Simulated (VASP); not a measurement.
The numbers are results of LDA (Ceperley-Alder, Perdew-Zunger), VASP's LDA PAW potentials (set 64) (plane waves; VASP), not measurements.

The input files of a VASP run:

KPOINTS:
```
Automatic mesh
0
Gamma
5 6 6
0 0 0
```

### INCAR
```
LCHARG  =  .FALSE.
NELM  =  100
LWAVE  =  .FALSE.
NSW  =  60
SIGMA  =  0.1   # width (eV)
ISIF  =  3
LASPH  =  .TRUE.   # aspherical one-centre terms
SYSTEM  =  HgTe
LMAXMIX  =  6   # l cut-off of mixed one-centre charges
EDIFF  =  1E-6   # SCF stop (eV)
IBRION  =  2   # conjugate gradients
ENCUT  =  400   # plane-wave cut-off (eV)
ALGO  =  Normal   # blocked Davidson
LREAL  =  .FALSE.
EDIFFG  =  -0.02   # ionic stop
PREC  =  Accurate
ISMEAR  =  1   # Methfessel-Paxton
```

**POSCAR**
```
HgTe
1
    6.4405413852    -0.0000000000     0.0000000000
    0.0000000000     4.5707410696     0.0000000000
    0.0000000000     0.0000000000     4.5707410696
Hg Te
2 2
Direct
  0.0000000000   1.0000000000   1.0000000000
  0.5000000000   0.5000000000   0.5000000000
  0.2500000000   0.0000000000   0.5000000000
  0.7500000000   0.5000000000   1.0000000000
```

POTCAR, in this order: Hg Te (LDA.64 set). Program: vasp_std.

Output

File OUTCAR:
```
 ion  position               nearest neighbor table
   1  0.000  0.000  0.000-   3 2.80   4 2.80   3 2.80   4 2.80
   2  0.500  0.500  0.500-   3 2.80   4 2.80   4 2.80   3 2.80
   3  0.250  0.000  0.500-   1 2.80   2 2.80   1 2.80   2 2.80
   4  0.750  0.500  0.000-   1 2.80   2 2.80   2 2.80   1 2.80
  LATTYP: Found a simple tetragonal cell.
 ALAT       =     4.5707410696
 C/A-ratio  =     1.4090803410
 Subroutine PRICEL returns following result:
  LATTYP: Found a body centered tetragonal cell.
 ALAT       =     4.5707410696
 C/A-ratio  =     1.4090803410
 Subroutine GETGRP returns: Found  8 space group operations
The static configuration has the point symmetry D_2d.
The dynamic configuration has the point symmetry D_2d.
 Subroutine INISYM returns: Found  8 space group operations
 Subroutine IBZKPT returns following result:
 Found     30 irreducible k-points:

 Following reciprocal coordinates:
            Coordinates               Weight
  0.000000  0.000000  0.000000      1.000000
  0.200000  0.000000  0.000000      2.000000
  0.400000  0.000000  0.000000      2.000000
  0.000000  0.166667  0.000000      4.000000
  0.200000  0.166667  0.000000      8.000000
  0.400000  0.166667  0.000000      8.000000
  0.000000  0.333333  0.000000      4.000000
  0.200000  0.333333  0.000000      8.000000
  0.400000  0.333333  0.000000      8.000000
  0.000000  0.500000  0.000000      2.000000
  0.200000  0.500000  0.000000      4.000000
  0.400000  0.500000  0.000000      4.000000
  0.000000  0.166667  0.166667      4.000000
  0.200000  0.166667  0.166667      8.000000
  0.400000  0.166667  0.166667      8.000000
  0.000000  0.333333  0.166667      8.000000
  0.200000  0.333333  0.166667     16.000000
  0.400000  0.333333  0.166667     16.000000
  0.000000  0.500000  0.166667      4.000000
...
```

**OSZICAR**
```
       N       E                     dE             d eps       ncg     rms          rms(c)
DAV:   1     0.205520731780E+03    0.20552E+03   -0.13857E+04  1328   0.115E+03
DAV:   2     0.678556313114E-01   -0.20545E+03   -0.20075E+03  1512   0.290E+02
DAV:   3    -0.103864845645E+02   -0.10454E+02   -0.10417E+02  1572   0.666E+01
DAV:   4    -0.105263119679E+02   -0.13983E+00   -0.13979E+00  1644   0.710E+00
DAV:   5    -0.105276164441E+02   -0.13045E-02   -0.13044E-02  1554   0.715E-01    0.113E+01
DAV:   6    -0.100963473206E+02    0.43127E+00   -0.11590E+00  1398   0.126E+01    0.857E+00
DAV:   7    -0.100766353822E+02    0.19712E-01   -0.38716E-01  1368   0.378E+00    0.273E+00
DAV:   8    -0.100686630160E+02    0.79724E-02   -0.53774E-02  1398   0.249E+00    0.917E-01
DAV:   9    -0.100685550997E+02    0.10792E-03   -0.44870E-03  1458   0.692E-01    0.287E-01
DAV:  10    -0.100684062546E+02    0.14885E-03   -0.57837E-04  1478   0.235E-01    0.489E-02
DAV:  11    -0.100684084260E+02   -0.21714E-05   -0.22389E-04  1368   0.130E-01    0.509E-02
DAV:  12    -0.100684056784E+02    0.27477E-05   -0.12907E-05  1490   0.326E-02    0.430E-02
DAV:  13    -0.100684030235E+02    0.26548E-05   -0.10359E-05  1368   0.231E-02    0.184E-02
DAV:  14    -0.100684030125E+02    0.11045E-07   -0.17708E-06   690   0.113E-02
   1 F= -.10068403E+02 E0= -.10068350E+02  d E =-.100684E+02
       N       E                     dE             d eps       ncg     rms          rms(c)
DAV:   1    -0.100801070482E+02   -0.11704E-01   -0.24692E-01  1416   0.506E+00    0.807E-01
DAV:   2    -0.100697981649E+02    0.10309E-01   -0.30041E-02  1362   0.211E+00    0.252E-01
DAV:   3    -0.100688554089E+02    0.94276E-03   -0.35737E-03  1356   0.461E-01    0.265E-01
DAV:   4    -0.100686981086E+02    0.15730E-03   -0.36367E-04  1416   0.159E-01    0.555E-02
DAV:   5    -0.100686422671E+02    0.55841E-04   -0.21751E-04  1488   0.153E-01    0.370E-02
DAV:   6    -0.100686436007E+02   -0.13336E-05   -0.19005E-05  1422   0.461E-02    0.246E-02
DAV:   7    -0.100686421838E+02    0.14170E-05   -0.57064E-06  1338   0.269E-02    0.722E-03
DAV:   8    -0.100686422601E+02   -0.76379E-07   -0.99193E-07   690   0.617E-03
   2 F= -.10068642E+02 E0= -.10068589E+02  d E =-.239248E-03
       N       E                     dE             d eps       ncg     rms          rms(c)
DAV:   1    -0.100699952328E+02   -0.13530E-02   -0.27639E-02  1398   0.170E+00    0.274E-01
DAV:   2    -0.100688494893E+02    0.11457E-02   -0.33186E-03  1362   0.698E-01    0.882E-02
DAV:   3    -0.100687428004E+02    0.10669E-03   -0.38633E-04  1356   0.153E-01    0.914E-02
DAV:   4    -0.100687238961E+02    0.18904E-04   -0.40209E-05  1398   0.509E-02    0.190E-02
DAV:   5    -0.100687175173E+02    0.63789E-05   -0.24616E-05  1470   0.513E-02    0.126E-02
DAV:   6    -0.100687176969E+02   -0.17960E-06   -0.22655E-06   690   0.165E-02
   3 F= -.10068718E+02 E0= -.10068664E+02  d E =-.314684E-03
```

File OUTCAR:
```
------------------------ aborting loop because EDIFF is reached ----------------------------------------
  FORCE on cell =-STRESS in cart. coord.  units (eV):
  Direction    XX          YY          ZZ          XY          YZ          ZX
  --------------------------------------------------------------------------------------
  Total        0.0067955      0.0246193      0.0246193      0.0000000      0.0000000      0.0000000
  in kB        0.0812349      0.2943027      0.2943027      0.0000000      0.0000000      0.0000000
  external PRESSURE =       0.2232801 kB  Pullay stress =       0.0000000 kB
  volume of cell :      134.03
      direct lattice vectors                 reciprocal lattice vectors
     6.431470234  0.000000000  0.000000000     0.155485443 -0.000000000  0.000000000
     0.000000000  4.564999834  0.000000000    -0.000000000  0.219058058  0.000000000
     0.000000000  0.000000000  4.564999834     0.000000000  0.000000000  0.219058058
 POSITION                                       TOTAL-FORCE (eV/Angst)
 -----------------------------------------------------------------------------------
      0.00000      0.00000      0.00000         0.000000      0.000000     -0.000000
      3.21574      2.28250      2.28250         0.000000     -0.000000     -0.000000
      1.60787      0.00000      2.28250        -0.000000      0.000000      0.000000
      4.82360      2.28250      0.00000        -0.000000     -0.000000      0.000000
 -----------------------------------------------------------------------------------
    total drift:                               -0.000001     -0.000000     -0.000000
  FREE ENERGIE OF THE ION-ELECTRON SYSTEM (eV)
  ---------------------------------------------------
  free  energy   TOTEN  =       -10.0687176969 eV

  energy  without entropy=      -10.0685569116  energy(sigma->0) =      -10.06866410

 reached required accuracy - stopping structural energy minimisation
```
(Selected blocks of OUTCAR.)

**CONTCAR**
```
HgTe
   1.00000000000000
     6.4314702344229051    0.0000000000000000    0.0000000000000000
     0.0000000000000000    4.5649998338428928    0.0000000000000000
     0.0000000000000000    0.0000000000000000    4.5649998338428928
  Hg              Te
     2     2
Direct
     0.0000000000000000    0.0000000000000000    0.0000000000000000
     0.5000000000000000    0.5000000000000000    0.5000000000000000
     0.2500000000000000    0.0000000000000000    0.5000000000000000
     0.7500000000000000    0.5000000000000000    0.0000000000000000
```

The compound is HgTe in the zinc blende structure. This run relaxes it in a four-atom tetragonal cell, on a k-mesh that lacks cubic symmetry. The axis ratio starts and ends slightly below the cubic value of √2; that departure is numerical, not a real distortion of HgTe. The cell's tetragonal symmetry (D_2d) was kept, so distortions that lower it aren't found. The start is the result of an earlier pass.
